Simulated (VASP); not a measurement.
# NaCuBr2 (CuAu-ordered zincblende type (invented)) (P-4m2) in VASP: a series of runs

Aim: see how the results for NaCuBr2 (CuAu-ordered zincblende type (invented)) move with the level of theory and the settings. Levels: PBE, LDA. Tasks: single point, relaxation of the atoms.

Everything below comes from runs of VASP 6.6.1. Logs are shortened: lines on timing, memory, paths and dates and some standing lists are left out, and cuts for length are marked.

**1. The cell of the first run**

It takes space group P-4m2 (No. 115, tetragonal). Conventional cell: a = 4.275 Å, b = 4.275 Å, c = 6.246 Å, α = 90.00°, β = 90.00°, γ = 90.00°. Within 3.7 Å of Na (site symmetry -4m2) lie 4 Br at 2.82 Å. Within 3.3 Å of Cu (site symmetry -4m2) lie 4 Br at 2.50 Å. Br (site symmetry 2mm) has 2 Cu at 2.50 Å and 2 Na at 2.82 Å within 3.3 Å.

**2. Single point, PBE (strain hydro of -0.005, then relaxed in part)**

File INCAR:

```
SYSTEM = NaCuBr2
PREC = Accurate
ENCUT = 520
EDIFF = 1E-7
ISMEAR = 0
SIGMA = 0.01
LREAL = .False.
LASPH = .True.
NELM = 100
ALGO = Normal
ISIF = 2
LWAVE = .False.
LCHARG = .False.
GGA = PE
NBANDS = 24
```

File KPOINTS:

```
Automatic mesh
0
Gamma
  6 6 4
  0 0 0
```

File POSCAR:

```
NaCuBr2
1.0
    4.2750655869      0.0000000000      0.0000000000
    0.0000000000      4.2750655869      0.0000000000
    0.0000000000      0.0000000000      6.2455330223
Na Cu Br
1 1 2
Direct
    0.0000000000      0.0000000000      0.0000000000
    0.5000000000      0.5000000000      0.5000000000
    0.0000000000      0.5000000000      0.2935352113
    0.5000000000      0.0000000000      0.7064647887
```

Potentials or basis: VASP PAW PBE potentials, release 64 (Na_pv, Cu, Br).

Launch:

```bash
$ cat potpaw_PBE.64/Na_pv/POTCAR potpaw_PBE.64/Cu/POTCAR potpaw_PBE.64/Br/POTCAR > POTCAR
$ mpirun -np 1 vasp_std > vasp.out
```

OUTCAR:

```text
SYSTEM = NaCuBr2
   PREC = Accurate
   ENCUT = 520
   EDIFF = 1E-7
   ISMEAR = 0
   LREAL = .False.
   LASPH = .True.
   NELM = 100
   ISIF = 2
   GGA = PE

 ion  position               nearest neighbor table
   1  0.000  0.000  0.000-
   2  0.500  0.500  0.500-   3 2.50   4 2.50   4 2.50   3 2.50
   3  0.000  0.500  0.294-   2 2.50   2 2.50
   4  0.500  0.000  0.706-   2 2.50   2 2.50

  LATTYP: Found a simple tetragonal cell.
 ALAT       =     4.2750655869
 C/A-ratio  =     1.4609209836

  Lattice vectors:

 A1 = (   4.2750655869,   0.0000000000,   0.0000000000)
 A2 = (   0.0000000000,   4.2750655869,   0.0000000000)
 A3 = (   0.0000000000,   0.0000000000,   6.2455330223)

Analysis of symmetry for initial positions (statically):
=====================================================================
 Subroutine PRICEL returns:
 Original cell was already a primitive cell.

 Routine SETGRP: Setting up the symmetry group for a
 simple tetragonal supercell.

 Subroutine GETGRP returns: Found  8 space group operations
 (whereof  8 operations were pure point group operations)
 out of a pool of 16 trial point group operations.

The static configuration has the point symmetry D_2d.

Analysis of symmetry for dynamics (positions and initial velocities):
=====================================================================
 Subroutine PRICEL returns:
 Original cell was already a primitive cell.

 Routine SETGRP: Setting up the symmetry group for a
 simple tetragonal supercell.

 Subroutine GETGRP returns: Found  8 space group operations
 (whereof  8 operations were pure point group operations)
 out of a pool of 16 trial point group operations.

The dynamic configuration has the point symmetry D_2d.

 Subroutine INISYM returns: Found  8 space group operations
 (whereof  8 operations are pure point group operations),
 and found     1 'primitive' translations

----------------------------------------------------------------------------------------

                                     Primitive cell

  volume of cell :     114.1445

  direct lattice vectors                    reciprocal lattice vectors
     4.275065587  0.000000000  0.000000000     0.233914540  0.000000000  0.000000000
     0.000000000  4.275065587  0.000000000     0.000000000  0.233914540  0.000000000
     0.000000000  0.000000000  6.245533022     0.000000000  0.000000000  0.160114436

  length of vectors
     4.275065587  4.275065587  6.245533022     0.233914540  0.233914540  0.160114436

  position of ions in fractional coordinates (direct lattice)
     0.000000000  0.000000000  0.000000000
     0.500000000  0.500000000  0.500000000
     0.000000000  0.500000000  0.293535211
     0.500000000  0.000000000  0.706464789

  ion indices of the primitive-cell ions
   primitive index   ion index
                 1           1
                 2           2
                 3           3
                 4           4

----------------------------------------------------------------------------------------

 KPOINTS: Automatic mesh

Automatic generation of k-mesh.
 Grid dimensions read from file:
 generate k-points for:    6    6    4

 Generating k-lattice:

  Cartesian coordinates                     Fractional coordinates (reciprocal lattice)
     0.038985757  0.000000000  0.000000000     0.166666667  0.000000000  0.000000000
     0.000000000  0.038985757  0.000000000     0.000000000  0.166666667  0.000000000
     0.000000000  0.000000000  0.040028609     0.000000000  0.000000000  0.250000000

  Length of vectors
     0.038985757  0.038985757  0.040028609

  Shift w.r.t. Gamma in fractional coordinates (k-lattice)
     0.000000000  0.000000000  0.000000000

 Subroutine IBZKPT returns following result:
 ===========================================

 Found     30 irreducible k-points:

 Following reciprocal coordinates:
            Coordinates               Weight
  0.000000  0.000000  0.000000      1.000000
  0.166667  0.000000  0.000000      4.000000
  0.333333  0.000000  0.000000      4.000000
  0.500000  0.000000  0.000000      2.000000
  0.166667  0.166667  0.000000      4.000000
  0.333333  0.166667  0.000000      8.000000
[... 16 lines left out ...]
  0.333333  0.000000  0.500000      4.000000
  0.500000  0.000000  0.500000      2.000000
 [... further k-points ...]
   k-points           NKPTS =     30   k-points in BZ     NKDIM =     30   number of bands    NBANDS=     24
   number of dos      NEDOS =    301   number of ions     NIONS =      4
   total plane-waves  NPLWV =  49152
   dimension x,y,z NGX =    32 NGY =   32 NGZ =   48
   dimension x,y,z NGXF=    64 NGYF=   64 NGZF=   96
   ions per type =               1   1   2
   NGX,Y,Z   is equivalent  to a cutoff of  12.44, 12.44, 12.78 a.u.
   NGXF,Y,Z  is equivalent  to a cutoff of  24.89, 24.89, 25.55 a.u.
 SYSTEM =  NaCuBr2
   PREC   = accura    normal or accurate (medium, high low for compatibility)
   ISTART =      0    job   : 0-new  1-cont  2-samecut
   ICHARG =      2    charge: 1-file 2-atom 10-const
   ISPIN  =      1    spin polarized calculation?
   LNONCOLLINEAR =      F non collinear calculations
   LSORBIT =      F    spin-orbit coupling
   LASPH  =      T    aspherical Exc in radial PAW
   ENCUT  =  520.0 eV  38.22 Ry    6.18 a.u.   7.95  7.95 11.61*2*pi/ulx,y,z
   NELM   =    100;   NELMIN=  2; NELMDL= -5     # of ELM steps
   EDIFF  = 0.1E-06   stopping-criterion for ELM
   LREAL  =      F    real-space projection
   EDIFFG = 0.1E-05   stopping-criterion for IOM
   NSW    =      0    number of steps for IOM
   IBRION =     -1    ionic relax: 0-MD 1-quasi-New 2-CG
   NFREE  =      0    steps in history (QN), initial steepest desc. (CG)
   ISIF   =      2    stress and relaxation
   ISYM   =      2    0-nonsym 1-usesym 2-fastsym
   POTIM  = 0.5000    time-step for ionic-motion
   TEBEG  =    0.0;   TEEND  =   0.0 temperature during run
   PSTRESS=    0.0 pullay stress
   NELECT =      32.0000    total number of electrons
   NUPDOWN=      -1.0000    fix difference up-down
   EMIN   =  10.00;   EMAX   =-10.00  energy-range for DOS
   EFERMI =   0.00;   METHOD = LEGACY
   ISMEAR =     0;   SIGMA  =   0.01  broadening in eV -4-tet -1-fermi 0-gaus
   EFERMI_NEDOS =   21; number of points for ismear=-14 and -15
   IALGO  =     38    algorithm
   IMIX   =      4    mixing-type and parameters
     AMIX     =   0.40;   BMIX     =  1.00
     AMIX_MAG =   1.60;   BMIX_MAG =  1.00
  volume/ion in A,a.u.               =      28.54       192.57
  Fermi-wavevector in a.u.,A,eV,Ry     =   1.071453  2.024753 15.619646  1.148012
  Thomas-Fermi vector in A             =   2.207194
   LORBIT       =      0    0 simple, 1 ext, 2 COOP (PROOUT), +10 PAW based schemes
   GGA     = PE    functional components
   LHFCALC =     F    Hartree Fock is set to
   AEXX    =    0.0000 exact exchange contribution
   IVDW    =     0    specifies the selected vdW correction
   LEPSILON=     F    determine dielectric tensor
   LRPA    =     F    only Hartree local field effects (RPA)
 non-spin polarized calculation
 Gauss-broadening in eV      SIGMA  =   0.01
  energy-cutoff  :      520.00
  volume of cell :      114.14
 maximum number of plane-waves:      3112
 NGX is ok and might be reduce to    32
   NGX = 15   NGY = 15   NGZ = 23

 number of electron      32.0000005 magnetization

 Free energy of the ion-electron system (eV)
  ---------------------------------------------------
  ext. energy  EPLUGINS =         0.00000000
  ---------------------------------------------------
  free energy    TOTEN  =       -11.80197311 eV

  energy without entropy =      -11.80197311  energy(sigma->0) =      -11.80197311

 E-fermi :   1.2788     XC(G=0):  -7.7562

 val. band max:        1.1553493176   @ k =   0.0000   0.0000   0.0000
 cond. band min:       2.4628869089   @ k =   0.0000   0.0000   0.0000
 fundamental gap:      1.3075375913
 Fermi energy:         1.2787699148

 k-point     1 :       0.0000    0.0000    0.0000
  band No.  band energies     occupation
      1     -22.5942      2.00000
      2     -22.5942      2.00000
      3     -22.5730      2.00000
      4     -14.1042      2.00000
      5     -13.7298      2.00000
      6      -3.2620      2.00000
[... 16 lines left out ...]
     23       8.5798      0.00000
     24      11.5661      0.00000

 k-point     2 :       0.1667    0.0000    0.0000
  band No.  band energies     occupation
      1     -22.5961      2.00000
      2     -22.5941      2.00000
      3     -22.5725      2.00000
      4     -14.0603      2.00000
      5     -13.7338      2.00000
      6      -3.2269      2.00000
[... 16 lines left out ...]
     23       8.8400      0.00000
     24      10.5817      0.00000

 k-point     3 :       0.3333    0.0000    0.0000
  band No.  band energies     occupation
      1     -22.5998      2.00000
      2     -22.5939      2.00000
      3     -22.5716      2.00000
      4     -13.9529      2.00000
      5     -13.7603      2.00000
      6      -3.4415      2.00000
[... 16 lines left out ...]
     23       8.8333      0.00000
     24      10.0575      0.00000

 k-point     4 :       0.5000    0.0000    0.0000
  band No.  band energies     occupation
      1     -22.6016      2.00000
      2     -22.5938      2.00000
      3     -22.5711      2.00000
      4     -13.8521      2.00000
      5     -13.8200      2.00000
      6      -3.6227      2.00000
[... 16 lines left out ...]
     23       8.5892      0.00000
     24       9.7095      0.00000

 k-point     5 :       0.1667    0.1667    0.0000
  band No.  band energies     occupation
      1     -22.5960      2.00000
      2     -22.5960      2.00000
      3     -22.5720      2.00000
      4     -14.0193      2.00000
      5     -13.7347      2.00000
      6      -3.2361      2.00000
[... 451 lines left out ...]
 k-point    22 :       0.1667    0.0000    0.5000
  band No.  band energies     occupation
      1     -22.5961      2.00000
      2     -22.5941      2.00000
      3     -22.5726      2.00000
      4     -14.0079      2.00000
      5     -13.7888      2.00000
      6      -3.1377      2.00000
[... 16 lines left out ...]
     23       8.7279      0.00000
     24       9.6464      0.00000

 k-point    23 :       0.3333    0.0000    0.5000
  band No.  band energies     occupation
      1     -22.5997      2.00000
      2     -22.5939      2.00000
      3     -22.5716      2.00000
      4     -13.9215      2.00000
      5     -13.7906      2.00000
      6      -3.5889      2.00000
[... 16 lines left out ...]
     23       8.7745      0.00000
     24       9.2941      0.00000

 k-point    24 :       0.5000    0.0000    0.5000
  band No.  band energies     occupation
      1     -22.6015      2.00000
      2     -22.5938      2.00000
      3     -22.5712      2.00000
      4     -13.8508      2.00000
      5     -13.8182      2.00000
      6      -3.7920      2.00000
[... 16 lines left out ...]
     23       8.5696      0.00000
     24       9.0541      0.00000

 [... further k-points ...]
[... 5 lines left out ...]
  --------------------------------------------------------------------------------------
  -------------------------------------------------------------------------------------
  Total        0.2904673      0.2904673      0.2978978      0.0000000      0.0000000      0.0000000
  in kB        4.0771137      4.0771137      4.1814105      0.0000000      0.0000000      0.0000000
  external PRESSURE =       4.1118793 kB  Pullay stress =       0.0000000 kB

 VOLUME and BASIS-vectors are now :
 -----------------------------------------------------------------------------
  energy-cutoff  :      520.00
  volume of cell :      114.14
      direct lattice vectors                 reciprocal lattice vectors
     4.275065587  0.000000000  0.000000000     0.233914540  0.000000000  0.000000000
     0.000000000  4.275065587  0.000000000     0.000000000  0.233914540  0.000000000
     0.000000000  0.000000000  6.245533022     0.000000000  0.000000000  0.160114436

 POSITION                                       TOTAL-FORCE (eV/Angst)
 -----------------------------------------------------------------------------------
      0.00000      0.00000      0.00000         0.000000     -0.000000      0.000000
      2.13753      2.13753      3.12277         0.000000      0.000000      0.000000
      0.00000      2.13753      1.83328        -0.000000     -0.000000     -0.005937
      2.13753      0.00000      4.41225         0.000000     -0.000000      0.005937
 -----------------------------------------------------------------------------------
    total drift:                                0.000000      0.000000     -0.000000

  FREE ENERGIE OF THE ION-ELECTRON SYSTEM (eV)
  ---------------------------------------------------
  free  energy   TOTEN  =       -11.8019731059 eV

  energy  without entropy=      -11.8019731059  energy(sigma->0) =      -11.80197311
```

It took 62 s on 1 thread of Intel Xeon Platinum 8259CL at 2.50GHz (Skylake/Cascade Lake), shared host; peak memory 0.26 GiB.

What came out:

```yaml
Free_energy: -11.8020 eV
Pressure: 0.4 GPa
Largest_force: 0.006 eV/Å
Band_gap_on_the_k_mesh: 1.31 eV
```

Forces on the atoms (eV/Å):
```
Na   0.000  0.000  0.000
Cu   0.000  0.000  0.000
Br   0.000  0.000 -0.006
Br   0.000  0.000  0.006
```

Levels at points of the mesh, in eV from the valence-band top:
```tsv
k point	band 12	band 13	band 14	band 15	band 16	band 17	band 18	band 19	band 20	band 21
(0.00, 0.00, 0.00)	-0.89	-0.81	0.00	0.00	0.00	1.31	3.54	4.78	7.20	7.24
(0.50, 0.00, 0.00)	-0.93	-0.68	-0.61	-0.27	-0.21	3.58	4.93	5.13	6.02	6.82
(0.50, 0.50, 0.00)	-0.92	-0.91	-0.91	-0.57	-0.54	3.85	3.85	4.34	5.89	7.57
(0.00, 0.00, 0.50)	-0.89	-0.83	-0.21	-0.03	-0.03	2.84	3.41	5.31	5.67	6.73
(0.50, 0.00, 0.50)	-0.93	-0.66	-0.61	-0.19	-0.11	2.78	4.38	6.15	6.62	6.77
(0.50, 0.50, 0.50)	-0.91	-0.91	-0.91	-0.62	-0.50	5.01	5.01	5.47	6.42	6.76
```

Caveat: the cell differs from its parent crystal (strain hydro of -0.005, then relaxed in part).

(Part 1 of 2 ends here.)
